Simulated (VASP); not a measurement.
The system is Zn3Sb2.

```
CELL_PARAMETERS angstrom
4.58059 -0.00077 0.00027
-2.29096 3.96736 0.00046
0.00042 0.00108 7.24172
ATOMIC_POSITIONS crystal
Zn 0.35840 0.70573 0.63931
Zn 0.67474 0.33192 0.38499
Zn 0.99496 0.01211 0.01684
Sb 0.29878 0.66220 0.22384
Sb 0.66494 0.34961 0.76543
```

The cell was built by a generator and needn't be a form met in nature.

Base run:

```yaml
Program: VASP 6.6.1
Functional: revPBE
Potentials_or_basis: VASP PAW PBE potentials, release 64 (Zn, Sb)
Cutoff: 520 eV
k_mesh: 5 × 5 × 3, shifted
Occupations: fermi-dirac, width 0.1 eV
Spin: no spin polarisation
```

Its results: band gap on the k mesh none (metal or under the smearing width); pressure -2.7 GPa; largest force 0.388 eV/Å.

The run is repeated on the same cell with these changes: functional from revPBE to PBE; further incar settings from ALGO = Fast; EDIFF = 1e-06; NBANDS = 31 to ALGO = Normal; EDIFF = 1e-06; NBANDS = 31. What comes out?

Band gap on the k mesh none (metal or under the smearing width); pressure -3.9 GPa; largest force 0.374 eV/Å.

Caveats: the PAW data sets were made with another functional, which shifts forces and pressure a little (some runs).

Wall time of the runs with 5 atoms in the input: PBE single point, 2 min; revPBE single point, 2.7 min. They ran on one MPI rank of Intel Xeon 6975P-C (Granite Rapids). Launch command: `mpirun -np 1 vasp_std > vasp.out`. Each time covers all that its run computed. The hosts were shared, so the times are rough.
